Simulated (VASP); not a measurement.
Level of theory: PBE GGA, VASP's PBE PAW potentials (set 64) (plane waves; VASP).

Input for VASP

File POSCAR:
```
La2O3
1
    1.9266600000    -3.3370730000     0.0000000000
    1.9266600000     3.3370730000     0.0000000000
    0.0000000000     0.0000000000     5.9951400000
La O
2 3
Direct
  0.3244850000   0.6722600000   0.2476230000
  0.6612040000   0.3164910000   0.7562930000
  0.0167870000  -0.0006640000  -0.0046200000
  0.3346890000   0.6701130000   0.6525600000
  0.6628350000   0.3417990000   0.3481440000
```

INCAR:
```
SYSTEM = La2O3
PREC = Accurate
ENCUT = 400
EDIFF = 1E-6
NELM = 100
ALGO = Normal
LREAL = .FALSE.
LASPH = .TRUE.
ISMEAR = -1
SIGMA = 0.02
GGA = PE
LMAXMIX = 6
LWAVE = .FALSE.
LCHARG = .FALSE.
ISIF = 2
```

### KPOINTS
```
Automatic mesh
0
Gamma
7 7 4
0 0 0
```

POTCAR, in this order: La O (PBE.64 set). Program: vasp_std.

Output

OSZICAR:
```
       N       E                     dE             d eps       ncg     rms          rms(c)
DAV:   1     0.443116697495E+03    0.44312E+03   -0.13422E+04  4856   0.209E+03
DAV:   2     0.871726094739E+02   -0.35594E+03   -0.35104E+03  6848   0.400E+02
DAV:   3    -0.292906238098E+02   -0.11646E+03   -0.11444E+03  8856   0.206E+02
DAV:   4    -0.461926958142E+02   -0.16902E+02   -0.16894E+02  8328   0.883E+01
DAV:   5    -0.471794790817E+02   -0.98678E+00   -0.98646E+00  9024   0.252E+01    0.151E+01
DAV:   6    -0.416478968793E+02    0.55316E+01   -0.46846E+01  7400   0.431E+01    0.765E+00
DAV:   7    -0.416435228995E+02    0.43740E-02   -0.46137E+00  8904   0.234E+01    0.380E+00
DAV:   8    -0.416362687392E+02    0.72542E-02   -0.49198E-01  8656   0.651E+00    0.128E+00
DAV:   9    -0.416346677785E+02    0.16010E-02   -0.72604E-02  8504   0.226E+00    0.380E-01
DAV:  10    -0.416368186092E+02   -0.21508E-02   -0.37063E-02  7928   0.142E+00    0.196E-01
DAV:  11    -0.416372706303E+02   -0.45202E-03   -0.10024E-02  8328   0.786E-01    0.107E-01
DAV:  12    -0.416374407176E+02   -0.17009E-03   -0.17169E-03  7216   0.306E-01    0.366E-02
DAV:  13    -0.416375134250E+02   -0.72707E-04   -0.61252E-04  8392   0.179E-01    0.227E-02
DAV:  14    -0.416375172622E+02   -0.38372E-05   -0.80937E-05  8344   0.861E-02    0.454E-03
DAV:  15    -0.416375179031E+02   -0.64095E-06   -0.81161E-06  7048   0.248E-02
   1 F= -.41637518E+02 E0= -.41637518E+02  d E =-.281322E-11
```

**OUTCAR**
```
------------------------ aborting loop because EDIFF is reached ----------------------------------------
  FORCE on cell =-STRESS in cart. coord.  units (eV):
  Direction    XX          YY          ZZ          XY          YZ          ZX
  --------------------------------------------------------------------------------------
  Total        4.5625461      3.5695361      2.5528553      0.3009586      0.3508918      0.1726666
  in kB       94.8238835     74.1860508     53.0562642      6.2548545      7.2926215      3.5885481
  external PRESSURE =      74.0220662 kB  Pullay stress =       0.0000000 kB
  volume of cell :       77.09
      direct lattice vectors                 reciprocal lattice vectors
     1.926660000 -3.337073000  0.000000000     0.259516469 -0.149831904  0.000000000
     1.926660000  3.337073000  0.000000000     0.259516469  0.149831904  0.000000000
     0.000000000  0.000000000  5.995140000     0.000000000  0.000000000  0.166801776
 POSITION                                       TOTAL-FORCE (eV/Angst)
 -----------------------------------------------------------------------------------
      1.92039      1.16055      1.48453         0.069778     -0.187203     -0.562390
      1.88369     -1.15033      4.53408         0.470053      0.400318      0.518373
      1.95772      3.27884      5.96744        -0.095308      0.264476      0.180430
      1.93591      1.11933      3.91219        -0.337963     -0.303031     -0.490940
      1.93559     -1.07132      2.08717        -0.106560     -0.174560      0.354527
 -----------------------------------------------------------------------------------
    total drift:                                0.000043     -0.000750     -0.000947
  FREE ENERGIE OF THE ION-ELECTRON SYSTEM (eV)
  ---------------------------------------------------
  free  energy   TOTEN  =       -41.6375179031 eV

  energy  without entropy=      -41.6375179031  energy(sigma->0) =      -41.63751790
```
(Selected blocks of OUTCAR.)

**OUTCAR**
```
 val. band max:        6.5985490297   @ k =  -0.0000   0.4286   0.5000

 cond. band min:      10.4618938377   @ k =   0.2857   0.2857   0.0000


 Fermi energy:         7.0659260701

 k-point     1 :       0.0000    0.0000    0.0000
  band No.  band energies     occupation
      1     -23.0717      2.00000
      2     -22.7412      2.00000
      3     -10.5376      2.00000
      4      -9.3421      2.00000
      5      -8.7874      2.00000
      6      -6.5658      2.00000
      7      -6.4836      2.00000
      8      -6.2417      2.00000
      9      -6.2076      2.00000
     10      -6.0677      2.00000
     11      -5.4429      2.00000
     12       3.8777      2.00000
     13       3.8898      2.00000
     14       4.1454      2.00000
     15       4.2567      2.00000
     16       4.4104      2.00000
     17       4.7747      2.00000
     18       6.1114      2.00000
     19       6.2037      2.00000
     20       6.3571      2.00000
     21      11.0501      0.00000
     22      11.3158      0.00000
     23      11.3692      0.00000
     24      12.0541      0.00000

 k-point     2 :       0.1429   -0.0000    0.0000
  band No.  band energies     occupation
      1     -23.0262      2.00000
      2     -22.7207      2.00000
      3     -10.5502      2.00000
      4      -9.7336      2.00000
      5      -9.0750      2.00000
      6      -6.6233      2.00000
      7      -6.3435      2.00000
      8      -6.2070      2.00000
      9      -6.1189      2.00000
     10      -6.0071      2.00000
     11      -5.3536      2.00000
     12       3.9090      2.00000
     13       4.1067      2.00000
     14       4.1594      2.00000
     15       4.3844      2.00000
     16       4.4935      2.00000
     17       5.2438      2.00000
     18       5.8704      2.00000
     19       6.1473      2.00000
     20       6.3365      2.00000
     21      11.1466      0.00000
     22      11.4024      0.00000
     23      11.5140      0.00000
     24      12.1142      0.00000
...
```

At this cut-off the stress carries a Pulay error, which pulls relaxed volumes low.

The structure is a typed La2O3 crystal (P-3m1). The cell was not relaxed at this level, atoms are displaced from their ideal sites.
